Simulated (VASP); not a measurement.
Level of theory: PBEsol GGA, VASP's PBE PAW potentials (set 64) (plane waves; VASP).

VASP input:

### KPOINTS
```
k-points along high-symmetry lines
15
Line-mode
Reciprocal
  0.000000   0.000000   0.000000 ! GAMMA
  0.500000   0.000000   0.500000 ! X

  0.500000   0.000000   0.500000 ! X
  0.625000   0.250000   0.625000 ! U

  0.375000   0.375000   0.750000 ! K
  0.000000   0.000000   0.000000 ! GAMMA

  0.000000   0.000000   0.000000 ! GAMMA
  0.500000   0.500000   0.500000 ! L

  0.500000   0.500000   0.500000 ! L
  0.500000   0.250000   0.750000 ! W

  0.500000   0.250000   0.750000 ! W
  0.500000   0.000000   0.500000 ! X
```

File POSCAR:
```
ZnAl2O4
1
    0.0000000000     4.0488894494     4.0488894494
    4.0488894494     0.0000000000     4.0488894494
    4.0488894494     4.0488894494     0.0000000000
Al Zn O
4 2 8
Direct
  0.6250000000   0.1250000000   0.6250000000
  0.1250000000   0.6250000000   0.6250000000
  0.6250000000   0.6250000000   0.1250000000
  0.6250000000   0.6250000000   0.6250000000
  0.0000000000   0.0000000000   0.0000000000
  0.2500000000   0.2500000000   0.2500000000
  0.3890188220   0.8329435339   0.3890188220
  0.4170564661   0.8609811780   0.8609811780
  0.3890188220   0.3890188220   0.8329435339
  0.8609811780   0.4170564661   0.8609811780
  0.3890188220   0.3890188220   0.3890188220
  0.8609811780   0.8609811780   0.8609811780
  0.8329435339   0.3890188220   0.3890188220
  0.8609811780   0.8609811780   0.4170564661
```

**INCAR**
```
SYSTEM=ZnAl2O4
PREC=Accurate; ENCUT=520; LREAL=Auto
LASPH=.TRUE.; ICHARG=11
EDIFF=1E-7; NELM=100; ALGO=Normal
LMAXMIX=4
ISMEAR=0; SIGMA=0.05
GGA=PS
LWAVE=.FALSE.; LCHARG=.FALSE.; LORBIT=11
```

POTCAR, in this order: Al Zn O (PBE.64 set). Program: vasp_std. Read from the step before: CHGCAR.

Output

OSZICAR:
```
       N       E                     dE             d eps       ncg     rms          rms(c)
DAV:   1     0.893027078910E+03    0.89303E+03   -0.40348E+04  9008   0.197E+03
DAV:   2     0.309467670439E+02   -0.86208E+03   -0.82834E+03 10080   0.501E+02
DAV:   3    -0.933223571785E+02   -0.12427E+03   -0.12159E+03  9834   0.184E+02
DAV:   4    -0.983711234946E+02   -0.50488E+01   -0.50163E+01 10614   0.409E+01
DAV:   5    -0.984637869098E+02   -0.92663E-01   -0.92493E-01 10764   0.548E+00
DAV:   6    -0.984665819514E+02   -0.27950E-02   -0.27929E-02 10674   0.883E-01
DAV:   7    -0.984667067974E+02   -0.12485E-03   -0.12481E-03 10976   0.177E-01
DAV:   8    -0.984667120230E+02   -0.52256E-05   -0.52248E-05 10754   0.358E-02
DAV:   9    -0.984667122986E+02   -0.27554E-06   -0.27555E-06 10292   0.783E-03
DAV:  10    -0.984667123113E+02   -0.12741E-07   -0.12718E-07  7500   0.177E-03
   1 F= -.98466712E+02 E0= -.98466712E+02  d E =-.998573E-16
```

OUTCAR:
```
 val. band max:        4.1734175776   @ k =   0.0536   0.0536   0.1071

 cond. band min:       8.1384287334   @ k =   0.0000   0.0000   0.0000



 k-point     1 :       0.0000    0.0000    0.0000
  band No.  band energies     occupation
      1     -14.8434      2.00000
      2     -13.3361      2.00000
      3     -12.7455      2.00000
      4     -12.7455      2.00000
      5     -12.7454      2.00000
      6     -12.3785      2.00000
      7     -12.3785      2.00000
      8     -12.3785      2.00000
      9      -2.5777      2.00000
     10      -2.0054      2.00000
     11      -2.0054      2.00000
     12      -2.0054      2.00000
     13      -1.8364      2.00000
     14      -1.5891      2.00000
     15      -1.5891      2.00000
     16      -0.2139      2.00000
     17      -0.2139      2.00000
     18      -0.2138      2.00000
     19      -0.2105      2.00000
     20      -0.2105      2.00000
     21      -0.2105      2.00000
     22       0.2505      2.00000
     23       0.2505      2.00000
     24       1.0210      2.00000
     25       1.0210      2.00000
     26       1.8106      2.00000
     27       1.8106      2.00000
     28       1.8107      2.00000
     29       2.1767      2.00000
     30       2.1767      2.00000
     31       2.1767      2.00000
     32       2.8402      2.00000
     33       2.8402      2.00000
     34       3.1608      2.00000
     35       3.1608      2.00000
     36       3.1608      2.00000
     37       3.6639      2.00000
     38       3.6639      2.00000
     39       3.6639      2.00000
     40       4.1717      2.00000
     41       4.1717      2.00000
     42       4.1717      2.00000
     43       8.1384      0.00000
     44      11.3652      0.00000
     45      11.8710      0.00000
     46      11.8710      0.00000
     47      11.8710      0.00000
     48      12.4931      0.00000
     49      12.4931      0.00000
     50      12.5555      0.00000

 k-point     2 :       0.0357    0.0000    0.0357
...
```

The density is held fixed in this step, so its total energy and stress have no physical meaning.

The compound is ZnAl2O4 in the spinel structure. It was relaxed first.
